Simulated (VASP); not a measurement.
Level of theory: PBE GGA, VASP's PBE PAW potentials (set 64) (plane waves; VASP 6.6.1).

Input for VASP

### POSCAR
```
CuI
1
   -0.0000000000     2.7246675956     2.7246675956
    2.7246675956    -0.0000000000     2.7246675956
    2.7246675956     2.7246675956     0.0000000000
Cu I
1 1
Direct
  0.0000000000   0.0000000000   0.0000000000
  0.2500000000   0.2500000000   0.2500000000
```

### INCAR
```
ALGO=Normal
EDIFF=1E-7
EDIFFG=-0.01
ENCUT=480
GGA=PE
IBRION=2
ISIF=3
ISMEAR=0
LASPH=.TRUE.
LCHARG=.FALSE.
LMAXMIX=4
LREAL=.FALSE.
LWAVE=.FALSE.
NELM=100
NSW=40
PREC=Accurate
PSTRESS=300
SIGMA=0.05
SYSTEM=CuI
```

File KPOINTS:
```
Automatic
0
G
8 8 8
```

POTCAR, in this order: Cu I (PBE.64 set). Program: vasp_std.

The run wrote:

OSZICAR:
```
       N       E                     dE             d eps       ncg     rms          rms(c)
DAV:   1     0.111086915026E+03    0.11109E+03   -0.81275E+03   762   0.154E+03
DAV:   2     0.307486510070E+01   -0.10801E+03   -0.10234E+03   764   0.286E+02
DAV:   3    -0.474866438601E+01   -0.78235E+01   -0.76405E+01   979   0.882E+01
DAV:   4    -0.498030780508E+01   -0.23164E+00   -0.23150E+00   919   0.133E+01
DAV:   5    -0.498762469903E+01   -0.73169E-02   -0.73168E-02  1102   0.256E+00    0.843E+00
DAV:   6    -0.481472699812E+01    0.17290E+00   -0.66640E+00   809   0.868E+01    0.546E+00
DAV:   7    -0.451059474531E+01    0.30413E+00   -0.15619E+00   884   0.506E+01    0.295E+00
DAV:   8    -0.450872023111E+01    0.18745E-02   -0.81071E-02  1145   0.507E+00    0.723E-01
DAV:   9    -0.450177263118E+01    0.69476E-02   -0.33079E-02   919   0.671E+00    0.136E-01
DAV:  10    -0.450203976660E+01   -0.26714E-03   -0.16305E-03  1166   0.574E-01    0.790E-02
DAV:  11    -0.450209497216E+01   -0.55206E-04   -0.41112E-04   967   0.717E-01    0.518E-02
DAV:  12    -0.450208370361E+01    0.11269E-04   -0.55491E-05   929   0.253E-01    0.156E-02
DAV:  13    -0.450208414582E+01   -0.44221E-06   -0.91797E-06  1203   0.986E-02    0.607E-03
DAV:  14    -0.450208390529E+01    0.24053E-06   -0.11785E-06   824   0.897E-03    0.367E-03
DAV:  15    -0.450208390588E+01   -0.59208E-09   -0.13063E-08   462   0.168E-03
   1 F= 0.30728919E+01 E0= 0.30728919E+01  d E =0.307289E+01
       N       E                     dE             d eps       ncg     rms          rms(c)
DAV:   1    -0.448523303294E+01    0.16851E-01   -0.24758E-02   789   0.441E+00    0.316E-01
DAV:   2    -0.448432904627E+01    0.90399E-03   -0.14855E-02   819   0.456E+00    0.137E-01
DAV:   3    -0.448372415026E+01    0.60490E-03   -0.30135E-03   819   0.216E+00    0.548E-02
DAV:   4    -0.448366982069E+01    0.54330E-04   -0.16489E-04   874   0.130E-01    0.171E-02
DAV:   5    -0.448366735907E+01    0.24616E-05   -0.80553E-06  1060   0.932E-02    0.115E-02
DAV:   6    -0.448366665124E+01    0.70783E-06   -0.19038E-06  1151   0.176E-02    0.269E-03
DAV:   7    -0.448366658952E+01    0.61725E-07   -0.14757E-07   489   0.168E-02
   2 F= 0.30729450E+01 E0= 0.30729450E+01  d E =0.531171E-04
       N       E                     dE             d eps       ncg     rms          rms(c)
DAV:   1    -0.449754746506E+01   -0.13881E-01   -0.12495E-02   784   0.314E+00    0.222E-01
DAV:   2    -0.449708060954E+01    0.46686E-03   -0.72807E-03   819   0.322E+00    0.949E-02
DAV:   3    -0.449678850658E+01    0.29210E-03   -0.14701E-03   814   0.150E+00    0.393E-02
DAV:   4    -0.449675849378E+01    0.30013E-04   -0.84638E-05   890   0.107E-01    0.118E-02
DAV:   5    -0.449675716302E+01    0.13308E-05   -0.36014E-06  1124   0.573E-02    0.822E-03
DAV:   6    -0.449675649184E+01    0.67118E-06   -0.84111E-07  1151   0.132E-02    0.156E-03
DAV:   7    -0.449675649693E+01   -0.50920E-08   -0.58357E-08   392   0.106E-02
   3 F= 0.30728814E+01 E0= 0.30728814E+01  d E =-.104179E-04
```

File OUTCAR:
```
------------------------ aborting loop because EDIFF is reached ----------------------------------------
  FORCE on cell =-STRESS in cart. coord.  units (eV):
  Direction    XX          YY          ZZ          XY          YZ          ZX
  --------------------------------------------------------------------------------------
  Total        7.5744671      7.5744671      7.5744671     -0.0000000     -0.0000000     -0.0000000
  in kB      300.1913894    300.1913894    300.1913894     -0.0000000     -0.0000000     -0.0000000
  external PRESSURE =       0.1913894 kB  Pullay stress =     300.0000000 kB
  volume of cell :       40.43
      direct lattice vectors                 reciprocal lattice vectors
     0.000000000  2.724027452  2.724027452    -0.183551748  0.183551748  0.183551748
     2.724027452 -0.000000000  2.724027452     0.183551748 -0.183551748  0.183551748
     2.724027452  2.724027452 -0.000000000     0.183551748  0.183551748 -0.183551748
  FREE ENERGIE OF THE ION-ELECTRON SYSTEM (eV)
  ---------------------------------------------------
  free  energy   TOTEN  =        -4.4967564969 eV

  energy  without entropy=       -4.4967564969  energy(sigma->0) =       -4.49675650
  enthalpy is  TOTEN    =         3.0728814489 eV   P V=        7.5696379458

 reached required accuracy - stopping structural energy minimisation
```
(Selected blocks of OUTCAR.)

**CONTCAR**
```
CuI
   1.00000000000000
     0.0000000000000000    2.7240274518016903    2.7240274518016903
     2.7240274518016903   -0.0000000000000000    2.7240274518016903
     2.7240274518016903    2.7240274518016903   -0.0000000000000000
  Cu              I
     1     1
Direct
     0.0000000000000000    0.0000000000000000    0.0000000000000000
     0.2500000000000000    0.2500000000000000    0.2500000000000000
```

The compound is CuI in the zinc blende structure. This run relaxes it under an external pressure of 30 GPa, where the cell is hypothetical: real CuI turns into denser phases at lower pressure. Symmetry was kept, so distortions that lower it aren't found.
